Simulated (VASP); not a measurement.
Level of theory: PBE GGA with D3 dispersion (Becke-Johnson damping), VASP's PBE PAW potentials (set 64) (plane waves; VASP).

Input for VASP

**KPOINTS**
```
Automatic
0
Gamma
12 12 1
```

### INCAR
```
! general
SYSTEM =PtS2 monolayer
PREC   =Accurate
ENCUT  =400
LREAL  =.FALSE.   ! projection in real space or not
LASPH  =.TRUE.   ! aspherical one-centre terms
ISYM   =0

! electronic loop
EDIFF  =1E-6
NELM   =100
ALGO   =Normal
LMAXMIX=6

! smearing
ISMEAR =0   ! Gaussian
SIGMA  =0.05   ! width (eV)

! functional
GGA    =PE   ! PBE
IVDW   =12

! ions
ISIF   =2   ! forces and stress, cell fixed

! output
LWAVE  =.FALSE.
LCHARG =.FALSE.
LORBIT =11   ! lm-projected
LVHAR  =.TRUE.

! other
LDIPOL =.TRUE.
IDIPOL =3
DIPOL  =0.5 0.5 0.5
```

POSCAR:
```
PtS2 monolayer
1.0
  3.3940359620   0.0000000000   0.0000000000
 -1.6970179811   2.9393214398   0.0000000000
  0.0000000000   0.0000000000  18.3655376891
S Pt
2 1
direct
  0.6666670000   0.3333330000   0.4278009119
  0.3333330000   0.6666670000   0.5721990881
  0.0000000000   0.0000000000   0.5000000000
```

KPOINTS_OPT:
```
k-points along high-symmetry lines
15
Line-mode
Reciprocal
  0.000000   0.000000   0.000000 ! GAMMA
  0.500000   0.000000   0.000000 ! M

  0.500000   0.000000   0.000000 ! M
  0.333333   0.333333   0.000000 ! K

  0.333333   0.333333   0.000000 ! K
  0.000000   0.000000   0.000000 ! GAMMA
```

POTCAR, in this order: S Pt (PBE.64 set). Program: vasp_std.

What VASP printed:

**OSZICAR**
```
       N       E                     dE             d eps       ncg     rms          rms(c)
DAV:   1     0.155076304988E+03    0.15508E+03   -0.73057E+03  2220   0.916E+02
DAV:   2    -0.253729014243E+01   -0.15761E+03   -0.15231E+03  3360   0.196E+02
DAV:   3    -0.163340802536E+02   -0.13797E+02   -0.13612E+02  2899   0.705E+01
DAV:   4    -0.165875471718E+02   -0.25347E+00   -0.25319E+00  2937   0.110E+01
DAV:   5    -0.165938603487E+02   -0.63132E-02   -0.63129E-02  3122   0.164E+00    0.199E+01
DAV:   6    -0.154550116825E+02    0.11388E+01   -0.72408E+00  2605   0.278E+01    0.126E+01
DAV:   7    -0.153083506717E+02    0.14666E+00   -0.16380E+00  2549   0.143E+01    0.504E+00
DAV:   8    -0.152626188023E+02    0.45732E-01   -0.10069E-01  2871   0.351E+00    0.106E+00
DAV:   9    -0.152589489877E+02    0.36698E-02   -0.26410E-02  2780   0.164E+00    0.243E-01
DAV:  10    -0.152590572939E+02   -0.10831E-03   -0.25899E-03  2991   0.471E-01    0.173E-01
DAV:  11    -0.152591030938E+02   -0.45800E-04   -0.15260E-04  2885   0.128E-01    0.739E-02
DAV:  12    -0.152590927442E+02    0.10350E-04   -0.63036E-05  2605   0.839E-02    0.265E-02
DAV:  13    -0.152590953663E+02   -0.26220E-05   -0.13108E-05  2941   0.305E-02    0.932E-03
DAV:  14    -0.152590969411E+02   -0.15749E-05   -0.40950E-07  2237   0.473E-03    0.616E-03
DAV:  15    -0.152591007412E+02   -0.38001E-05   -0.12074E-06  2188   0.596E-03    0.219E-03
DAV:  16    -0.152591016044E+02   -0.86323E-06   -0.18380E-07  2202   0.313E-03
   1 F= -.16151405E+02 E0= -.16151405E+02  d E =-.713260E-11
       N       E                     dE             ncg
```

### OUTCAR
```
------------------------ aborting loop because EDIFF is reached ----------------------------------------
 Edisp (eV)   -0.89230
  FORCE on cell =-STRESS in cart. coord.  units (eV):
  Direction    XX          YY          ZZ          XY          YZ          ZX
  --------------------------------------------------------------------------------------
  Total       3.07863     3.07860    -0.03804    -0.00002    -0.00003     0.00005
  in kB      26.92161    26.92136    -0.33262    -0.00021    -0.00024     0.00041
  external pressure =       17.84 kB  Pullay stress =        0.00 kB
  volume of cell :      183.22
      direct lattice vectors                 reciprocal lattice vectors
     3.394035962  0.000000000  0.000000000     0.294634474  0.170107288  0.000000000
    -1.697017981  2.939321440  0.000000000     0.000000000  0.340214577  0.000000000
     0.000000000  0.000000000 18.365537689     0.000000000  0.000000000  0.054449808
 POSITION                                       TOTAL-FORCE (eV/Angst)
 -----------------------------------------------------------------------------------
      1.69702      0.97977      7.85679        -0.000018      0.000011      0.002172
     -0.00000      1.95955     10.50874         0.000017     -0.000010     -0.002294
      0.00000      0.00000      9.18277         0.000000     -0.000000      0.000122
 -----------------------------------------------------------------------------------
    total drift:                                0.000000     -0.000000      0.000025
  FREE ENERGIE OF THE ION-ELECTRON SYSTEM (eV)
  ---------------------------------------------------
  free  energy   TOTEN  =       -16.1514045432 eV

  energy  without entropy=      -16.1514045432  energy(sigma->0) =      -16.15140454

 total charge

# of ion       s       p       d       tot
------------------------------------------
    1        1.360   2.302   0.000   3.662
    2        1.360   2.302   0.000   3.662
    3        0.712   0.826   8.012   9.550
--------------------------------------------------
tot          3.431   5.430   8.012  16.873
```
(Selected blocks of OUTCAR.)

The cell holds a wide vacuum, so values per volume refer to the whole cell.

The cell is a sheet with vacuum, built from a generated structure and compressed by 4% along both in-plane directions, hence the large in-plane stress.
